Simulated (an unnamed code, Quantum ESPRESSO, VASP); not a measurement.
# One structure in several programs: NiO (P1, 4 atoms in the cell)

Self-consistent single point, at a second geometry (atoms moved at random). First geometry:

```
CELL_PARAMETERS angstrom
      4.18000     2.09000     2.09000
      2.09000     4.18000     2.09000
      2.09000     2.09000     4.18000
ATOMIC_POSITIONS crystal
  Ni 0.00000 0.00000 0.00000
  Ni 0.50000 0.50000 0.50000
  O  0.25000 0.25000 0.25000
  O  0.75000 0.75000 0.75000
```
Moments meant for the start (each program seeds them in its own way; μB, in the order of the atoms Ni Ni O O): 2.0 -2.0 0.0 0.0.

Second geometry:
```yaml
crystal:
  lattice:
    - [4.18000, 2.09000, 2.09000]
    - [2.09000, 4.18000, 2.09000]
    - [2.09000, 2.09000, 4.18000]
  atoms:
    - { symbol: Ni, position: [0.01161, 0.99756, 0.99285], spin: 2.0 }
    - { symbol: Ni, position: [0.49354, 0.49330, 0.50033], spin: -2.0 }
    - { symbol: O, position: [0.22285, 0.29116, 0.23845] }
    - { symbol: O, position: [0.77200, 0.71798, 0.76837] }
```
(The spins are starting values, not results.)

Shared settings, as the unnamed code writes them: kpoints.mp_grid.grid = 6 6 6; scf.occupations.method = fermi_dirac; scf.occupations.width = 0.02 eV. Potentials and cutoffs stand in the table.

```json
[
 {"code": "unnamed code", "model": "PBE, default PAW files", "ΔF from the first geometry (meV/atom)": "20.6", "pressure (GPa)": "2.39", "largest force (eV/Å)": "0.898", "gap on the mesh (eV)": "–", "cutoff": "420 eV"},
 {"code": "VASP", "model": "PBE, VASP's PBE PAW potentials (set 64)", "ΔF from the first geometry (meV/atom)": "21.0", "pressure (GPa)": "-2.93", "largest force (eV/Å)": "0.913", "gap on the mesh (eV)": "0.555", "cutoff": "400 eV"},
 {"code": "Quantum ESPRESSO", "model": "PBE, PSlibrary PAW (PBE) pseudopotentials", "ΔF from the first geometry (meV/atom)": "21.1", "pressure (GPa)": "3.55", "largest force (eV/Å)": "0.916", "gap on the mesh (eV)": "0.580", "cutoff": "55 Ry"}
]
```

Size of the force on each atom (eV/Å): Sizes of forces hide their directions.

```
code                Ni1    Ni2     O3     O4
----------------  -----  -----  -----  -----
unnamed           0.402  0.898  0.458  0.617
VASP              0.403  0.913  0.470  0.629
Quantum ESPRESSO  0.404  0.916  0.471  0.634
```

A dash marks a value that a program does not give, or that is left out as unsure.

No gap is tabulated for the unnamed code: it is not read from that output, or partly filled or unconverged empty levels leave it unsure.

Gaps are read on the mesh.

On the unnamed code's run: the magnetic order is the one reached from the typed start; others were not searched systematically.

The spread over the programs that give each value: ΔF from the first geometry within 0.5 meV/atom; pressure within 6.48 GPa; largest force within 0.018 eV/Å; gap on the mesh within 0.025 eV.

The unnamed code's pressure is given at a fixed set of plane waves, as the other plane-wave codes print theirs; with its correction for the finite basis it is 3.12 GPa (the shift of 0.73 GPa shows how far the cutoff is from converged).

The shared mesh is coarse (it stands for a supercell whose shortest vector is 18 Å), so the values are not converged in it.

VASP's run is marked for a possible Pulay error in its stress at this cutoff; no cutoff test was made.

The starting cell has typed, rounded lattice constants, without a prior relaxation at this level. For this run, on top of that: atoms moved at random.

Left out of this page: SIESTA (not drawn, or without a comparable value).

Keys are those of the unnamed code.
